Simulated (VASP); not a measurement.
VASP runs on RuAl (CsCl type) share one base input (PBE GGA, plane waves, VASP's PBE PAW potentials (set 64)) and change the settings named in each case.

INCAR:
```
SYSTEM = RuAl
PREC = Accurate
ENCUT = 400
EDIFF = 1E-6
NELM = 100
ALGO = Normal
LREAL = .FALSE.
LASPH = .TRUE.
ISMEAR = 1
SIGMA = 0.1
GGA = PE
LMAXMIX = 4
LWAVE = .FALSE.
LCHARG = .FALSE.
ISIF = 2
```

**POSCAR**
```
RuAl
1
    2.9774450000     0.0000000000     0.0000000000
    0.0000000000     3.0132180000     0.0000000000
    0.0000000000     0.0000000000     3.0479160000
Al Ru
1 1
Direct
  0.5000000000   0.5000000000   0.5000000000
  0.0254500000   0.0000000000   0.0000000000
```

**KPOINTS**
```
Automatic
0
Gamma
 11 11 11
0 0 0
```

POTCAR, in this order: Al Ru_pv (PBE.64 set). Program: vasp_std.

| change | electronic steps |
|---|---|
| base run | 12 |
| AMIX = 0.1, BMIX = 3.0, IMIX = 1 | 91 |
| AMIX = 1.0, BMIX = 3.0, IMIX = 4 | 11 |
| AMIX = 0.05, BMIX = 0.0001, IMIX = 4 | 19 |
| AMIX = 1.0, BMIX = 0.0001, IMIX = 4 | 14 |
| AMIX = 0.6, BMIX = 3.0, IMIX = 1 | 21 |

Left out are runs that ran out of time, are held back, or changed the cell or the kind of run, fixed moments of cells without a moment, rows past the twelfth, gaps on odd meshes, pressures of charged cells and columns that move by less than the noise.

The compound is RuAl in the CsCl type structure. The cell was not relaxed at this level, it is distorted from the ideal structure. The electron count is odd and the run is not spin-polarised, which forces a metal.
